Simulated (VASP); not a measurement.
# Hf: free atom by spin multiplicity

Hf, atom in box, 1 atom in the cell. RPBE, fixed spin multiplicity; PAW potentials Hf_pv (PBE set).

Vacuum (Å): 15.

## Input

INCAR.step1:
```
SYSTEM = Hf
PREC = Accurate
ENCUT = 700
EDIFF = 1E-5
NELM = 70
ALGO = All
ISMEAR = 0
SIGMA = 0.002
LREAL = .False.
LASPH = .True.
LMAXMIX = 4
LORBIT = 11
LWAVE = .False.
LCHARG = .False.
GGA = RP
ISYM = 0
ISPIN = 2
NBANDS = 15
NUPDOWN = 0
MAGMOM = 0
```

INCAR.step2, as INCAR.step1 but for:
```
- NUPDOWN = 0
- MAGMOM = 0
+ NUPDOWN = 2
+ MAGMOM = 2
```

INCAR.step3 changes the same tags again: MAGMOM = 4; NUPDOWN = 4.

KPOINTS:
```
k-points
0
Gamma
  1 1 1
```

POSCAR:
```
Hf
1.0
   15.0000000000      0.0000000000      0.0000000000
    0.0000000000     15.3000000000      0.0000000000
    0.0000000000      0.0000000000     15.6000000000
Hf
1
Direct
    0.5000000000      0.5000000000      0.5000000000
```

Commands (each step's output is kept before the next begins):
```
cat potpaw_PBE.64/Hf_pv/POTCAR > POTCAR
cp INCAR.step1 INCAR
mpirun -np 4 vasp_gam > vasp.out
rm WAVECAR CHG
cp INCAR.step2 INCAR
mpirun -np 4 vasp_gam > vasp.out
rm WAVECAR CHG
cp INCAR.step3 INCAR
mpirun -np 4 vasp_gam > vasp.out
```

## Result

- 2S + 1 of lowest energy: 3
- Energy of the lowest multiplicity (eV, against VASP's reference atom): -3.59

Energy by multiplicity:

| 2S + 1 | Energy (eV) | Whole occupations |
|---|---|---|
| 3 | 0.000 | yes |
| 5 | 1.170 | yes |

Limits: Multiplicities 1 didn't converge and aren't compared.

VASP 6.6.1 took 1860 s on 4 cores (Intel Xeon Platinum 8259CL @ 2.50GHz (Skylake/Cascade Lake)), a shared host.
